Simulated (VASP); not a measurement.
Output of a VASP run:

### OUTCAR
```
 ion  position               nearest neighbor table
   1  0.000  0.000  0.000-   2 2.38   3 2.38   3 2.38   2 2.38   3 2.38   2 2.38
   2  0.333  0.667  0.262-   1 2.38   1 2.38   1 2.38
   3  0.667  0.333  0.738-   1 2.38   1 2.38   1 2.38
  LATTYP: Found a hexagonal cell.
 ALAT       =     3.3064125763
 C/A-ratio  =     1.6484699001
 Subroutine PRICEL returns:
 Original cell was already a primitive cell.
 Subroutine GETGRP returns: Found 12 space group operations
The static configuration has the point symmetry D_3d.
The dynamic configuration has the point symmetry D_3d.
 Subroutine INISYM returns: Found 12 space group operations
 Subroutine IBZKPT returns following result:
 Found     58 irreducible k-points:

 Following reciprocal coordinates:
            Coordinates               Weight
  0.000000  0.000000  0.000000      1.000000
  0.100000 -0.000000  0.000000      6.000000
  0.200000 -0.000000  0.000000      6.000000
  0.300000 -0.000000  0.000000      6.000000
  0.400000 -0.000000  0.000000      6.000000
  0.500000  0.000000  0.000000      3.000000
  0.100000  0.100000  0.000000      6.000000
  0.200000  0.100000  0.000000     12.000000
  0.300000  0.100000  0.000000     12.000000
  0.400000  0.100000  0.000000     12.000000
  0.200000  0.200000  0.000000      6.000000
  0.300000  0.200000  0.000000     12.000000
  0.400000  0.200000  0.000000      6.000000
  0.300000  0.300000  0.000000      6.000000
  0.000000  0.000000  0.200000      2.000000
  0.100000 -0.000000  0.200000      6.000000
 -0.000000  0.100000  0.200000      6.000000
  0.200000 -0.000000  0.200000      6.000000
 -0.000000  0.200000  0.200000      6.000000
  0.300000 -0.000000  0.200000      6.000000
 -0.000000  0.300000  0.200000      6.000000
  0.400000 -0.000000  0.200000      6.000000
 -0.000000  0.400000  0.200000      6.000000
  0.500000  0.000000  0.200000      6.000000
  0.100000  0.100000  0.200000     12.000000
  0.200000  0.100000  0.200000     12.000000
 -0.100000  0.300000  0.200000     12.000000
  0.300000  0.100000  0.200000     12.000000
 -0.100000  0.400000  0.200000     12.000000
  0.400000  0.100000  0.200000     12.000000
 -0.100000  0.500000  0.200000     12.000000
  0.200000  0.200000  0.200000     12.000000
  0.300000  0.200000  0.200000     12.000000
 -0.200000  0.500000  0.200000     12.000000
  0.400000  0.200000  0.200000     12.000000
  0.300000  0.300000  0.200000     12.000000
  0.000000  0.000000  0.400000      2.000000
  0.100000 -0.000000  0.400000      6.000000
 -0.000000  0.100000  0.400000      6.000000
  0.200000 -0.000000  0.400000      6.000000
   k-points           NKPTS =     58   k-points in BZ     NKDIM =     58   number of bands    NBANDS=     16
   number of dos      NEDOS =    301   number of ions     NIONS =      3
   total plane-waves  NPLWV =  20736
   dimension x,y,z NGX =    24 NGY =   24 NGZ =   36
   dimension x,y,z NGXF=    48 NGYF=   48 NGZF=   72
   ions per type =               1   2
   PREC   = accura    normal or accurate (medium, high low for compatibility)
   ISTART =      0    job   : 0-new  1-cont  2-samecut
   ICHARG =      2    charge: 1-file 2-atom 10-const
   ISPIN  =      1    spin polarized calculation?
   LNONCOLLINEAR =      F non collinear calculations
   LSORBIT =      F    spin-orbit coupling
   INIWAV =      1    electr: 0-lowe 1-rand  2-diag
   ENCUT  =  400.0 eV  29.40 Ry    5.42 a.u.   5.39  5.39  8.89*2*pi/ulx,y,z
   NELM   =    100;   NELMIN=  2; NELMDL= -5     # of ELM steps
   EDIFF  = 0.1E-05   stopping-criterion for ELM
   LREAL  =      F    real-space projection
   NLSPLINE    = F    spline interpolate recip. space projectors
   LMAXMIX     =    4 max onsite mixed and CHGCAR
   VOSKOWN=      0    Vosko Wilk Nusair interpolation
   EDIFFG = -.2E-01   stopping-criterion for IOM
   NSW    =     60    number of steps for IOM
...
```

File OSZICAR:
```
...
DAV:   7    -0.222736290319E+02    0.88062E+00   -0.19711E+01  2608   0.324E+01    0.603E+00
DAV:   8    -0.220781418205E+02    0.19549E+00   -0.32675E+00  2352   0.146E+01    0.247E+00
DAV:   9    -0.220278362582E+02    0.50306E-01   -0.39824E-01  2416   0.535E+00    0.540E-01
DAV:  10    -0.220276348176E+02    0.20144E-03   -0.16635E-02  2192   0.117E+00    0.307E-01
DAV:  11    -0.220287563626E+02   -0.11215E-02   -0.11862E-02  2816   0.775E-01    0.273E-01
DAV:  12    -0.220276583873E+02    0.10980E-02   -0.56592E-03  2680   0.541E-01    0.696E-02
DAV:  13    -0.220276524412E+02    0.59461E-05   -0.11632E-04  2184   0.841E-02    0.259E-02
DAV:  14    -0.220276424761E+02    0.99651E-05   -0.59245E-05  2872   0.563E-02    0.949E-03
DAV:  15    -0.220276423481E+02    0.12806E-06   -0.14148E-06  1408   0.110E-02
   1 F= -.22027642E+02 E0= -.22027716E+02  d E =-.220276E+02
       N       E                     dE             d eps       ncg     rms          rms(c)
DAV:   1    -0.220280493256E+02   -0.40685E-03   -0.19241E-02  1896   0.168E+00    0.162E-01
DAV:   2    -0.220278277769E+02    0.22155E-03   -0.14231E-03  1928   0.418E-01    0.707E-02
DAV:   3    -0.220277432738E+02    0.84503E-04   -0.50113E-04  2528   0.143E-01    0.324E-02
DAV:   4    -0.220277379732E+02    0.53006E-05   -0.19263E-04  2736   0.104E-01    0.221E-02
DAV:   5    -0.220277369303E+02    0.10429E-05   -0.18129E-05  2384   0.397E-02    0.111E-02
DAV:   6    -0.220277387626E+02   -0.18323E-05   -0.54593E-06  2664   0.150E-02    0.494E-03
DAV:   7    -0.220277390394E+02   -0.27680E-06   -0.72876E-07  1128   0.783E-03
   2 F= -.22027739E+02 E0= -.22027827E+02  d E =-.966913E-04
       N       E                     dE             d eps       ncg     rms          rms(c)
DAV:   1    -0.220277484411E+02   -0.96785E-05   -0.50675E-04  1880   0.273E-01    0.262E-02
DAV:   2    -0.220277426460E+02    0.57951E-05   -0.36892E-05  1928   0.674E-02    0.114E-02
DAV:   3    -0.220277404494E+02    0.21966E-05   -0.13051E-05  2544   0.229E-02    0.507E-03
DAV:   4    -0.220277403000E+02    0.14935E-06   -0.45036E-06  1680   0.164E-02
   3 F= -.22027740E+02 E0= -.22027831E+02  d E =-.979519E-04
       N       E                     dE             d eps       ncg     rms          rms(c)
DAV:   1    -0.220279690899E+02   -0.22864E-03   -0.69261E-03  1904   0.964E-01    0.999E-02
DAV:   2    -0.220279460752E+02    0.23015E-04   -0.31484E-03  2376   0.466E-01    0.896E-02
DAV:   3    -0.220278173631E+02    0.12871E-03   -0.10722E-03  2488   0.241E-01    0.299E-02
DAV:   4    -0.220278003096E+02    0.17054E-04   -0.95986E-05  2640   0.840E-02    0.116E-02
DAV:   5    -0.220278002233E+02    0.86275E-07   -0.52593E-06  2152   0.213E-02
   4 F= -.22027800E+02 E0= -.22027899E+02  d E =-.599233E-04
       N       E                     dE             d eps       ncg     rms          rms(c)
DAV:   1    -0.220284283677E+02   -0.62806E-03   -0.24931E-02  1912   0.183E+00    0.184E-01
DAV:   2    -0.220283521557E+02    0.76212E-04   -0.10990E-02  2400   0.871E-01    0.168E-01
DAV:   3    -0.220279058570E+02    0.44630E-03   -0.36963E-03  2480   0.448E-01    0.542E-02
DAV:   4    -0.220278498348E+02    0.56022E-04   -0.33726E-04  2680   0.157E-01    0.229E-02
DAV:   5    -0.220278495453E+02    0.28944E-06   -0.18476E-05  2136   0.405E-02    0.127E-02
DAV:   6    -0.220278499511E+02   -0.40579E-06   -0.18315E-06  1552   0.114E-02
   5 F= -.22027850E+02 E0= -.22027968E+02  d E =-.109651E-03
```

### OUTCAR
```
------------------------ aborting loop because EDIFF is reached ----------------------------------------
  FORCE on cell =-STRESS in cart. coord.  units (eV):
  Direction    XX          YY          ZZ          XY          YZ          ZX
  --------------------------------------------------------------------------------------
  Total       -0.0401967     -0.0401967     -0.0047144      0.0000000      0.0000000      0.0000000
  in kB       -1.2479878     -1.2479881     -0.1463669      0.0000000      0.0000000      0.0000000
  external PRESSURE =      -0.8807809 kB  Pullay stress =       0.0000000 kB
  volume of cell :       51.60
      direct lattice vectors                 reciprocal lattice vectors
     1.655991453 -2.868261674  0.000000000     0.301933926 -0.174321612  0.000000000
     1.655991453  2.868261674 -0.000000000     0.301933926  0.174321612 -0.000000000
     0.000000000  0.000000000  5.432305513    -0.000000000  0.000000000  0.184083903
  FREE ENERGIE OF THE ION-ELECTRON SYSTEM (eV)
  ---------------------------------------------------
  free  energy   TOTEN  =       -22.0278499511 eV

  energy  without entropy=      -22.0282037956  energy(sigma->0) =      -22.02796790

 reached required accuracy - stopping structural energy minimisation
```
(Selected blocks of OUTCAR.)

POSCAR:
```
TiS2
1
    1.6532061413    -2.8634373712     0.0000000000
    1.6532061413     2.8634373712    -0.0000000000
   -0.0000000000     0.0000000000     5.4505216092
Ti S
1 2
Direct
  0.0000000000   0.0000000000   0.0000000000
  0.3333330000   0.6666670000   0.2616322129
  0.6666670000   0.3333330000   0.7383677871
```

Reconstruct the remaining input files.

Several could match; the one computed here: the input of the run itself, LDA (Ceperley-Alder, Perdew-Zunger), plane waves, VASP's LDA PAW potentials (set 64).

INCAR:
```
EDIFF = 1E-6
LMAXMIX = 4   # l cut-off of mixed one-centre charges
SIGMA = 0.1   # width (eV)
ISIF = 3
ALGO = Normal
LCHARG = F
EDIFFG = -0.02   # ionic stop
NELM = 100   # most electronic steps
PREC = Accurate
LREAL = F
ISMEAR = 1   # Methfessel-Paxton
SYSTEM = TiS2
LWAVE = F
NSW = 60   # most ionic steps
IBRION = 2   # conjugate gradients
ENCUT = 400   # plane-wave cut-off (eV)
LASPH = T
```

KPOINTS:
```
Automatic mesh
0
Gamma
10 10 5
0 0 0
```

POTCAR, in this order: Ti_sv S (LDA.64 set). Program: vasp_std.

The compound is TiS2 in the 1T layered structure. This run relaxes it. Symmetry was kept, so distortions that lower it aren't found. The start is the result of an earlier pass.
